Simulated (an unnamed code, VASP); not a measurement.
# Cross-check of Ge (amorphous Ge) between VASP and the unnamed code, part 2 of 2

One calculation is typed for both programs; each brings its own data sets. How far apart do they land? Of the first pair: The structure shown is the start of the unnamed-code relaxation below; VASP solves that cell, so the two are compared at the walk's first step.

VASP 6.6.1 and the unnamed code.

So far. Step 3 (VASP: single point, PBE, start cell, pair 1): The run ends at a pressure of 2.31 GPa, with forces up to 0.60 eV/Å.

**6. VASP: single point, PBE, relaxed atoms in a fixed cell, pair 2**

Level of this step: PBE; plane waves and PAW (Ge_d) (VASP).

The same cell, functional, mesh and smearing now go to VASP, with its own data sets.

INCAR reads:

```
SYSTEM = Ge
PREC = Accurate
ENCUT = 410
EDIFF = 1E-06
NELM = 120
ISMEAR = -1
SIGMA = 0.05
LREAL = Auto
ALGO = Normal
GGA = PE
NBANDS = 488
LORBIT = 11
LWAVE = .FALSE.
LCHARG = .FALSE.
ISIF = 2
LASPH = .TRUE.
GGA_COMPAT = .FALSE.
EFERMI = MIDGAP
NCORE = 2
```

POSCAR reads:

```
Ge
1.0
   11.1439000000      0.0000000000      0.0000000000
    0.0000000000     11.1439000000      0.0000000000
    0.0000000000      0.0000000000     11.1439000000
Ge
60
Direct
    0.7458500000      0.3146500000      0.9633400000
    0.7057800000      0.0764400000      0.6337400000
    0.6858400000      0.4436800000      0.3456200000
    0.3386800000      0.4695700000      0.4931300000
    0.8818700000      0.0839300000      0.3293000000
    0.4021200000      0.2599700000      0.4221400000
    0.1075200000      0.3628500000      0.2558400000
    0.2457400000      0.7087100000      0.2318800000
    0.2080100000      0.3194700000      0.7238200000
    0.5418100000      0.8495800000      0.8534400000
    0.3489100000      0.5156100000      0.9331000000
    0.7864200000      0.8739700000      0.5615200000
    0.5408300000      0.9389600000      0.4057300000
    0.0473900000      0.6625700000      0.6455400000
    0.8676500000      0.4367700000      0.4691200000
    0.5058900000      0.5147200000      0.0850800000
    0.9927300000      0.2574300000      0.4164200000
    0.0097400000      0.5462800000      0.9788000000
    0.5717900000      0.8506500000      0.2066600000
    0.1025800000      0.1627100000      0.5855700000
    0.7965400000      0.8427400000      0.1757200000
    0.5183600000      0.2269200000      0.8839300000
    0.6835700000      0.1069100000      0.4147900000
    0.5469700000      0.3442500000      0.6861800000
    0.8252000000      0.2094600000      0.7704500000
    0.1408000000      0.8895300000      0.3271200000
    0.5813700000      0.2585100000      0.2901100000
    0.6343800000      0.1413500000      0.0877600000
    0.8174300000      0.9980200000      0.0068400000
    0.6803400000      0.4831000000      0.8157300000
    0.3993400000      0.0626900000      0.5300300000
    0.5065000000      0.0461900000      0.7355500000
    0.0447100000      0.4812800000      0.7672400000
    0.8218300000      0.6566500000      0.0497100000
    0.8490400000      0.4090800000      0.6829400000
    0.8805500000      0.7791600000      0.7314100000
    0.2003900000      0.9687900000      0.5287900000
    0.2002500000      0.6616100000      0.0167000000
    0.2185500000      0.8007200000      0.6741700000
    0.9827300000      0.6271700000      0.4405100000
    0.3925600000      0.5099300000      0.7112600000
    0.7156100000      0.4805000000      0.1308100000
    0.2767900000      0.2241100000      0.2421600000
    0.1689600000      0.5466700000      0.3567800000
    0.7151000000      0.7001000000      0.8611000000
    0.4608700000      0.6661900000      0.2387600000
    0.1837100000      0.8435900000      0.8889300000
    0.1748600000      0.2261900000      0.9264500000
    0.2728400000      0.0207800000      0.9860200000
    0.9184700000      0.8454800000      0.3666300000
    0.5877600000      0.7602800000      0.5365800000
    0.0114700000      0.3306300000      0.0584800000
    0.4297400000      0.7340400000      0.6985100000
    0.5300700000      0.5798800000      0.4263300000
    0.3790000000      0.3160400000      0.0518500000
    0.4882000000      0.9693600000      0.0346200000
    0.9762800000      0.9142000000      0.8728000000
    0.0215400000      0.1152100000      0.7882300000
    0.9529800000      0.1242600000      0.1243700000
    0.1587900000      0.0508900000      0.1734500000
```

KPOINTS reads:

```
Automatic mesh
0
Gamma
1 1 1
0 0 0
```

Potentials, in the order of the species: Ge_d (PBE family, release 64).

Started as:

```sh
mpirun -np 8 vasp_gam
```

Log:

```text
[... set-up lines as in an earlier step ...]
 entering main loop
       N       E                     dE             d eps       ncg     rms          rms(c)
DAV:   1     0.158632425992E+05    0.15863E+05   -0.30229E+05   976   0.486E+03
DAV:   2     0.368949330911E+04   -0.12174E+05   -0.11733E+05   976   0.108E+03
DAV:   3     0.466245240425E+03   -0.32232E+04   -0.30821E+04   984   0.301E+02
DAV:   4    -0.189507568500E+03   -0.65575E+03   -0.60070E+03  1120   0.128E+02
[...]
DAV:  16    -0.255870564305E+03   -0.47547E-05   -0.53015E-05  1104   0.799E-02    0.334E-03
DAV:  17    -0.255870569561E+03   -0.52559E-05   -0.39969E-05  1056   0.211E-02    0.246E-03
DAV:  18    -0.255870570070E+03   -0.50879E-06   -0.57143E-06   880   0.168E-02
   1 F= -.25587057E+03 E0= -.25585597E+03  d E =-.292004E-01
```

OUTCAR, selected parts (step 6):

```text
  Total       21.6639400     12.6923712     21.3649796      1.4086294     -2.0539311      6.3402371
  in kB       25.0805125     14.6940573     24.7344037      1.6307812     -2.3778521      7.3401420
  external PRESSURE =      21.5029912 kB  Pullay stress =       0.0000000 kB

 POSITION                                       TOTAL-FORCE (eV/Angst)
 -----------------------------------------------------------------------------------
      8.31168      3.50643     10.73536         0.014363     -0.001191      0.006367
      7.86514      0.85184      7.06234         0.003993     -0.003905     -0.002057
      7.64293      4.94433      3.85155        -0.001343      0.004300      0.001238
      3.77422      5.23284      5.49539        -0.003502      0.016939     -0.007404
      9.82747      0.93531      3.66969        -0.004853      0.010772     -0.015027
      4.48119      2.89708      4.70429         0.005043     -0.005028     -0.009183
      1.19819      4.04356      2.85106        -0.000210     -0.001419      0.006647
      2.73850      7.89779      2.58405         0.003715     -0.000750      0.002962
      2.31804      3.56014      8.06618        -0.017061     -0.010255      0.002398
      6.03788      9.46763      9.51065        -0.002494      0.003228      0.011659
      3.88822      5.74591     10.39837         0.004397      0.013363     -0.013503
      8.76379      9.73943      6.25752         0.009780     -0.011793      0.021315
      6.02696     10.46368      4.52141        -0.013415     -0.001649     -0.005632
      0.52811      7.38361      7.19383        -0.003374      0.011343     -0.007450
[...]
-----------------------------------------------------------------------------------
    total drift:                                0.004198     -0.010599      0.010878

  FREE ENERGIE OF THE ION-ELECTRON SYSTEM (eV)
  ---------------------------------------------------
  free  energy   TOTEN  =      -255.8705700696 eV

  energy  without entropy=     -255.8413696556  energy(sigma->0) =     -255.85596986

[... 2 parts as in an earlier step ...]

[... 1 further part left out ...]
[key lines of the parts left out:]
E-fermi :   4.5560
```

The run ends at a pressure of 2.15 GPa, with forces up to 0.035 eV/Å.

**7. Comparison**

The two programs side by side:

| quantity | unnamed code | VASP | difference |
| --- | --- | --- | --- |
| gap on the k mesh (eV) | 0.366 | 0.365 | +0.001 |

The largest component of a force difference here is 9 meV/Å. A gap on the mesh is an upper bound, since the band edges may lie between its points.

**8. Summary of results**

```
r.m.s. force difference (single point, PBE, start cell, pair 1)                            : 2.4 meV/Å
difference in gap on the k mesh (single point, PBE, relaxed atoms in a fixed cell, pair 2) : 0.0012 eV
```

**Reading.** The r.m.s. force difference is 2.4 meV/Å (single point, PBE, start cell, pair 1), within the 12 meV/Å picked in this series as the mark of a large difference. Such differences can come from data sets, numerical settings and the points named under the comparisons, not from the functional's error against experiment.

[Lines on the potential files, build, host, timing and source positions are cut from VASP's logs without a mark.]

[Logs are printed without paths, hosts, clocks, repeated set-up lines and the standing remarks that a program may print on its own settings, such as how far it seeks lower states.]

[Hosts, paths, dates, database ids (printed as entryN), source tags and the programs' standing remarks are cut or masked in the printed files.]

[VASP runs that did not converge can be left out without a line of their own.]
